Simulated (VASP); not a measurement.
Computed with LDA (Ceperley-Alder, Perdew-Zunger), VASP's LDA PAW potentials (set 64) (plane waves; VASP).

VASP ran on this input.

### INCAR
```
SYSTEM = TlBr
PREC = Accurate
ENCUT = 400
EDIFF = 1E-6
NELM = 100
ALGO = Normal
LREAL = .FALSE.
LASPH = .TRUE.
ISMEAR = 0
SIGMA = 0.05
LMAXMIX = 4
LWAVE = .FALSE.
LCHARG = .FALSE.
IBRION = 2
ISIF = 3
NSW = 60
EDIFFG = -0.01
```

### KPOINTS
```
Automatic mesh
0
Gamma
6 6 6
```

**POSCAR**
```
TlBr
1
    3.9900000000     0.0000000000     0.0000000000
    0.0000000000     3.9900000000     0.0000000000
    0.0000000000     0.0000000000     3.9900000000
Tl Br
1 1
Direct
  0.0000000000   0.0000000000   0.0000000000
  0.5000000000   0.5000000000   0.5000000000
```

POTCAR, in this order: Tl_d Br (LDA.64 set). Program: vasp_std.

The run wrote:

### OSZICAR
```
       N       E                     dE             d eps       ncg     rms          rms(c)
DAV:   1     0.795260739659E+02    0.79526E+02   -0.86380E+03   600   0.998E+02
DAV:   2    -0.357535923219E+01   -0.83101E+02   -0.80032E+02   680   0.212E+02
DAV:   3    -0.672145496330E+01   -0.31461E+01   -0.31398E+01   632   0.375E+01
DAV:   4    -0.673886328909E+01   -0.17408E-01   -0.17408E-01   686   0.349E+00
DAV:   5    -0.673903495535E+01   -0.17167E-03   -0.17167E-03   632   0.322E-01    0.272E+00
DAV:   6    -0.651788951185E+01    0.22115E+00   -0.39568E-01   628   0.354E+00    0.167E+00
DAV:   7    -0.649215538573E+01    0.25734E-01   -0.10337E-01   584   0.159E+00    0.890E-01
DAV:   8    -0.648942533660E+01    0.27300E-02   -0.14461E-02   596   0.832E-01    0.145E-01
DAV:   9    -0.648914605579E+01    0.27928E-03   -0.12894E-03   646   0.211E-01    0.608E-02
DAV:  10    -0.648917921194E+01   -0.33156E-04   -0.12726E-04   590   0.665E-02    0.207E-02
DAV:  11    -0.648917629258E+01    0.29194E-05   -0.11521E-05   608   0.237E-02    0.688E-03
DAV:  12    -0.648917640551E+01   -0.11293E-06   -0.73755E-07   380   0.613E-03
   1 F= -.64891764E+01 E0= -.64891764E+01  d E =-.648918E+01
       N       E                     dE             d eps       ncg     rms          rms(c)
DAV:   1    -0.793479910286E+01   -0.14456E+01   -0.25590E+01   560   0.418E+01    0.642E+00
DAV:   2    -0.670860311397E+01    0.12262E+01   -0.27884E+00   560   0.140E+01    0.203E+00
DAV:   3    -0.655690837943E+01    0.15169E+00   -0.59382E-01   560   0.632E+00    0.125E+00
DAV:   4    -0.655328062738E+01    0.36278E-02   -0.95283E-03   560   0.806E-01    0.528E-01
DAV:   5    -0.655279838233E+01    0.48225E-03   -0.15729E-03   578   0.309E-01    0.913E-02
DAV:   6    -0.655280315323E+01   -0.47709E-05   -0.74311E-05   596   0.738E-02    0.226E-02
DAV:   7    -0.655280212096E+01    0.10323E-05   -0.18174E-06   432   0.120E-02    0.145E-02
DAV:   8    -0.655280204115E+01    0.79816E-07   -0.24493E-06   416   0.118E-02
   2 F= -.65528020E+01 E0= -.65528020E+01  d E =-.636256E-01
       N       E                     dE             d eps       ncg     rms          rms(c)
DAV:   1    -0.669074191823E+01   -0.13794E+00   -0.25178E+00   560   0.135E+01    0.204E+00
DAV:   2    -0.657398537987E+01    0.11676E+00   -0.24472E-01   560   0.406E+00    0.660E-01
DAV:   3    -0.655793253046E+01    0.16053E-01   -0.61397E-02   560   0.205E+00    0.472E-01
DAV:   4    -0.655753561890E+01    0.39691E-03   -0.13962E-03   560   0.289E-01    0.560E-02
DAV:   5    -0.655750151065E+01    0.34108E-04   -0.22711E-04   590   0.121E-01    0.274E-02
DAV:   6    -0.655750041159E+01    0.10991E-05   -0.83973E-06   578   0.238E-02    0.648E-03
DAV:   7    -0.655750019077E+01    0.22082E-06   -0.38743E-07   280   0.464E-03
   3 F= -.65575002E+01 E0= -.65575002E+01  d E =-.683238E-01
       N       E                     dE             d eps       ncg     rms          rms(c)
DAV:   1    -0.655847775601E+01   -0.97734E-03   -0.18261E-02   560   0.116E+00    0.176E-01
DAV:   2    -0.655764395112E+01    0.83380E-03   -0.16962E-03   560   0.336E-01    0.570E-02
DAV:   3    -0.655752496092E+01    0.11899E-03   -0.44593E-04   560   0.175E-01    0.428E-02
DAV:   4    -0.655752194344E+01    0.30175E-05   -0.98629E-06   560   0.245E-02    0.504E-03
DAV:   5    -0.655752161383E+01    0.32960E-06   -0.20745E-06   288   0.119E-02
   4 F= -.65575216E+01 E0= -.65575216E+01  d E =-.683452E-01
```

### OUTCAR
```
------------------------ aborting loop because EDIFF is reached ----------------------------------------
  FORCE on cell =-STRESS in cart. coord.  units (eV):
  Direction    XX          YY          ZZ          XY          YZ          ZX
  --------------------------------------------------------------------------------------
  Total        0.0054834      0.0054834      0.0054834      0.0000000      0.0000000      0.0000000
  in kB        0.1548522      0.1548522      0.1548522      0.0000000      0.0000000      0.0000000
  external PRESSURE =       0.1548522 kB  Pullay stress =       0.0000000 kB
  volume of cell :       56.73
      direct lattice vectors                 reciprocal lattice vectors
     3.842512775 -0.000000000 -0.000000000     0.260246370 -0.000000000  0.000000000
     0.000000000  3.842512775 -0.000000000     0.000000000  0.260246370 -0.000000000
    -0.000000000  0.000000000  3.842512775     0.000000000  0.000000000  0.260246370
  FREE ENERGIE OF THE ION-ELECTRON SYSTEM (eV)
  ---------------------------------------------------
  free  energy   TOTEN  =        -6.5575216138 eV

  energy  without entropy=       -6.5575216138  energy(sigma->0) =       -6.55752161

 reached required accuracy - stopping structural energy minimisation
```
(Selected blocks of OUTCAR.)

### CONTCAR
```
TlBr
   1.00000000000000
     3.8425127753963961   -0.0000000000000000   -0.0000000000000000
     0.0000000000000000    3.8425127753963961   -0.0000000000000000
    -0.0000000000000000    0.0000000000000000    3.8425127753963961
  Tl              Br
     1     1
Direct
     0.0000000000000000    0.0000000000000000    0.0000000000000000
     0.5000000000000000    0.5000000000000000    0.5000000000000000
```

**OUTCAR**
```
 val. band max:        3.4603465528   @ k =   0.5000   0.0000   0.0000

 cond. band min:       4.8089482423   @ k =   0.5000   0.0000   0.0000


 Fermi energy:         3.6803021787

 k-point     1 :       0.0000    0.0000    0.0000
  band No.  band energies     occupation
      1     -10.9865      2.00000
      2      -6.9150      2.00000
      3      -6.9150      2.00000
      4      -6.6713      2.00000
      5      -6.6713      2.00000
      6      -6.6713      2.00000
      7      -1.6037      2.00000
      8       1.6416      2.00000
      9       1.6416      2.00000
     10       1.6416      2.00000
     11       9.9807      0.00000
     12       9.9807      0.00000
     13      10.8855      0.00000
     14      10.8855      0.00000

 k-point     2 :       0.1667    0.0000    0.0000
  band No.  band energies     occupation
      1     -10.9067      2.00000
      2      -6.9108      2.00000
      3      -6.8701      2.00000
      4      -6.6949      2.00000
      5      -6.6949      2.00000
      6      -6.6693      2.00000
      7      -1.9603      2.00000
      8       1.7893      2.00000
      9       1.7893      2.00000
     10       1.8839      2.00000
     11       8.5951      0.00000
     12      10.1412      0.00000
     13      10.3885      0.00000
     14      10.3885      0.00000

 k-point     3 :       0.3333    0.0000    0.0000
  band No.  band energies     occupation
      1     -10.7361      2.00000
      2      -6.9023      2.00000
      3      -6.7863      2.00000
      4      -6.7412      2.00000
      5      -6.7412      2.00000
      6      -6.6651      2.00000
      7      -2.6024      2.00000
      8       2.1136      2.00000
      9       2.1136      2.00000
     10       2.6137      2.00000
     11       6.2706      0.00000
     12       9.4419      0.00000
     13       9.4419      0.00000
     14      10.5624      0.00000

 k-point     4 :       0.5000    0.0000    0.0000
  band No.  band energies     occupation
...
```

Energy and stress use the plane-wave basis of the starting cell. Unless said otherwise, spin-orbit coupling is left out, though it shifts the bands of the heavy elements here.

The compound is TlBr in the CsCl type structure. This run relaxes it. Symmetry was kept, so distortions that lower it aren't found.
